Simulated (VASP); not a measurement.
Calculation: PBE GGA, VASP's PBE PAW potentials (set 64) (plane waves; VASP 6.6.1).

VASP input:

**KPOINTS**
```
Automatic mesh
0
Gamma
7 5 1
0 0 0
```

INCAR:
```
ENCUT=400   ! plane-wave cut-off (eV)
GGA=PE   ! PBE
LASPH=T   ! aspherical one-centre terms
IDIPOL=3
LWAVE=F
LORBIT=11
EDIFF=1E-6   ! SCF stop (eV)
SIGMA=0.1
LREAL=Auto   ! projection in real space or not
ALGO=Normal   ! blocked Davidson
LCHARG=F
LDIPOL=T
DIPOL=0.5 0.5 0.5
NELMIN=4
NELM=100   ! most electronic steps
LMAXMIX=4
PREC=Normal
LVHAR=T
ISMEAR=1   ! Methfessel-Paxton
SYSTEM=NiSi2(110) slab
```

POSCAR:
```
NiSi2(110) slab
1
    3.8557693988     0.0000000000     0.0000000000
    0.0000000000     5.4528809299     0.0000000000
    0.0000000000     0.0000000000    30.5419701081
Si Ni
16 8
Direct
  0.5000000000   0.2649118979   0.2787367416
  0.0000000000   0.2519580450   0.3401862971
  0.0000000000   0.7480419550   0.3401862971
  0.5000000000   0.7350881021   0.2787367416
  0.5000000000   0.2484045539   0.4061603689
  0.0000000000   0.2499228927   0.4675136429
  0.0000000000   0.7500771073   0.4675136429
  0.5000000000   0.7515954461   0.4061603689
  0.5000000000   0.2500771073   0.5324863571
  0.0000000000   0.2515954461   0.5938396311
  0.0000000000   0.7484045539   0.5938396311
  0.5000000000   0.7499228927   0.5324863571
  0.5000000000   0.2480419550   0.6598137029
  0.0000000000   0.2350881021   0.7212632584
  0.0000000000   0.7649118979   0.7212632584
  0.5000000000   0.7519580450   0.6598137029
  0.0000000000   1.0000000000   0.2807290061
  0.5000000000   0.5000000000   0.3460275057
  0.0000000000   1.0000000000   0.4037297447
  0.5000000000   0.5000000000   0.4696653717
  0.0000000000   1.0000000000   0.5303346283
  0.5000000000   0.5000000000   0.5962702553
  0.0000000000   1.0000000000   0.6539724943
  0.5000000000   0.5000000000   0.7192709939
```

POTCAR, in this order: Si Ni (PBE.64 set). Program: vasp_std. Read from the step before: WAVECAR.

What VASP printed:

File OSZICAR:
```
       N       E                     dE             d eps       ncg     rms          rms(c)
DAV:   1    -0.136123011711E+03   -0.13612E+03   -0.86717E-04  3720   0.374E-01    0.134E-01
DAV:   2    -0.136128352212E+03   -0.53405E-02   -0.22844E-02  3656   0.223E+00    0.737E-01
DAV:   3    -0.136122662284E+03    0.56899E-02   -0.13737E-02  3400   0.186E+00    0.431E-02
DAV:   4    -0.136122722831E+03   -0.60546E-04   -0.47726E-04  3120   0.150E-01    0.187E-02
DAV:   5    -0.136122729721E+03   -0.68901E-05   -0.45202E-05  2850   0.713E-02    0.908E-03
DAV:   6    -0.136122730359E+03   -0.63858E-06   -0.11597E-05  2256   0.371E-02    0.410E-03
DAV:   7    -0.136122730426E+03   -0.66306E-07   -0.11149E-06  1240   0.114E-02
   1 F= -.13612273E+03 E0= -.13612160E+03  d E =-.340260E-02
```

File OUTCAR:
```
------------------------ aborting loop because EDIFF is reached ----------------------------------------
  FORCE on cell =-STRESS in cart. coord.  units (eV):
  Direction    XX          YY          ZZ          XY          YZ          ZX
  --------------------------------------------------------------------------------------
  Total      -10.8067813    -10.4450615     -1.6007323      0.0000000      0.0000000      0.0000000
  in kB      -26.9632867    -26.0607835     -3.9938814      0.0000000      0.0000000      0.0000000
  external PRESSURE =     -19.0059839 kB  Pullay stress =       0.0000000 kB
  volume of cell :      642.15
      direct lattice vectors                 reciprocal lattice vectors
     3.855769399  0.000000000  0.000000000     0.259351610  0.000000000  0.000000000
     0.000000000  5.452880930  0.000000000     0.000000000  0.183389297  0.000000000
     0.000000000  0.000000000 30.541970108     0.000000000  0.000000000  0.032741830
 POSITION                                       TOTAL-FORCE (eV/Angst)
 -----------------------------------------------------------------------------------
      1.92788      1.44453      8.51317        -0.000000     -0.007880      0.054894
      0.00000      1.37390     10.38996         0.000000     -0.055740     -0.046691
      0.00000      4.07898     10.38996        -0.000000      0.055740     -0.046691
      1.92788      4.00835      8.51317        -0.000000      0.007880      0.054894
      1.92788      1.35452     12.40494        -0.000000     -0.000444     -0.005299
      0.00000      1.36280     14.27879        -0.000000     -0.026781     -0.001272
      0.00000      4.09008     14.27879         0.000000      0.026781     -0.001272
      1.92788      4.09836     12.40494         0.000000      0.000444     -0.005299
      1.92788      1.36364     16.26318         0.000000      0.026781      0.001272
      0.00000      1.37192     18.13703        -0.000000      0.000444      0.005299
      0.00000      4.08096     18.13703        -0.000000     -0.000444      0.005299
      1.92788      4.08924     16.26318         0.000000     -0.026781      0.001272
      1.92788      1.35254     20.15201        -0.000000      0.055740      0.046691
      0.00000      1.28191     22.02880        -0.000000      0.007880     -0.054894
      0.00000      4.17097     22.02880        -0.000000     -0.007880     -0.054894
      1.92788      4.10034     20.15201         0.000000     -0.055740      0.046691
      0.00000      0.00000      8.57402        -0.000000      0.000000     -0.021748
      1.92788      2.72644     10.56836        -0.000000      0.000000      0.017127
      0.00000      0.00000     12.33070        -0.000000      0.000000      0.047835
      1.92788      2.72644     14.34451        -0.000000      0.000000      0.083477
      0.00000      0.00000     16.19746        -0.000000      0.000000     -0.083477
      1.92788      2.72644     18.21127        -0.000000      0.000000     -0.047835
      0.00000      0.00000     19.97361        -0.000000      0.000000     -0.017127
      1.92788      2.72644     21.96795        -0.000000      0.000000      0.021748
 -----------------------------------------------------------------------------------
    total drift:                               -0.000000      0.000000     -0.000000
  FREE ENERGIE OF THE ION-ELECTRON SYSTEM (eV)
  ---------------------------------------------------
  free  energy   TOTEN  =      -136.1227304256 eV

  energy  without entropy=     -136.1193278271  energy(sigma->0) =     -136.12159623

 total charge

# of ion       s       p       d       tot
------------------------------------------
    1        0.797   0.768   0.000   1.565
    2        0.740   0.823   0.000   1.563
    3        0.740   0.823   0.000   1.563
    4        0.797   0.768   0.000   1.565
    5        0.739   0.837   0.000   1.576
    6        0.742   0.827   0.000   1.569
    7        0.742   0.827   0.000   1.569
    8        0.739   0.837   0.000   1.576
    9        0.742   0.827   0.000   1.569
   10        0.739   0.837   0.000   1.576
   11        0.739   0.837   0.000   1.576
   12        0.742   0.827   0.000   1.569
   13        0.740   0.823   0.000   1.563
   14        0.797   0.768   0.000   1.565
   15        0.797   0.768   0.000   1.565
   16        0.740   0.823   0.000   1.563
   17        0.505   0.549   8.427   9.481
   18        0.556   0.757   8.439   9.752
   19        0.546   0.750   8.424   9.720
   20        0.546   0.760   8.426   9.732
   21        0.546   0.760   8.426   9.732
   22        0.546   0.750   8.424   9.720
   23        0.556   0.757   8.439   9.752
   24        0.505   0.549   8.427   9.481
--------------------------------------------------
tot         16.375  18.656  67.432 102.463
```
(Selected blocks of OUTCAR.)

### OUTCAR
```
 val. band max:        2.7532261281   @ k =   0.0000   0.4000   0.0000

 cond. band min:       2.7695775725   @ k =   0.4286   0.2000   0.0000


 Fermi energy:         2.7645343367

 k-point     1 :       0.0000    0.0000    0.0000
  band No.  band energies     occupation
      1     -10.6460      2.00000
      2     -10.1404      2.00000
      3      -9.4464      2.00000
      4      -8.6453      2.00000
      5      -7.3999      2.00000
      6      -6.7803      2.00000
      7      -6.3411      2.00000
      8      -6.1956      2.00000
      9      -5.7597      2.00000
     10      -5.1795      2.00000
     11      -5.1061      2.00000
     12      -4.8927      2.00000
     13      -4.4863      2.00000
     14      -4.3895      2.00000
     15      -4.1608      2.00000
     16      -3.7681      2.00000
     17      -3.2388      2.00000
     18      -3.1308      2.00000
     19      -2.5362      2.00000
     20      -2.4866      2.00000
     21      -2.2823      2.00000
     22      -2.1748      2.00000
     23      -1.9294      2.00000
     24      -1.9206      2.00000
     25      -1.8764      2.00000
     26      -1.7837      2.00000
     27      -1.6818      2.00000
     28      -1.6070      2.00000
     29      -1.5632      2.00000
     30      -1.3948      2.00000
     31      -1.2430      2.00000
     32      -1.0926      2.00000
     33      -1.0908      2.00000
     34      -1.0285      2.00000
     35      -0.9549      2.00000
     36      -0.8636      2.00000
     37      -0.7811      2.00000
     38      -0.7667      2.00000
     39      -0.6476      2.00000
     40      -0.6464      2.00000
     41      -0.5813      2.00000
     42      -0.5700      2.00000
     43      -0.5083      2.00000
     44      -0.4882      2.00000
     45      -0.4618      2.00000
     46      -0.3871      2.00000
     47      -0.3351      2.00000
     48      -0.3340      2.00000
     49      -0.3281      2.00000
     50      -0.2447      2.00000
     51      -0.1933      2.00000
...
```

The run did not end as a converged relaxation.

The cell is a thin slab with vacuum, built from NiSi2 (fluorite): (110) face. The run is not spin-polarised, so no magnetic state was tried.
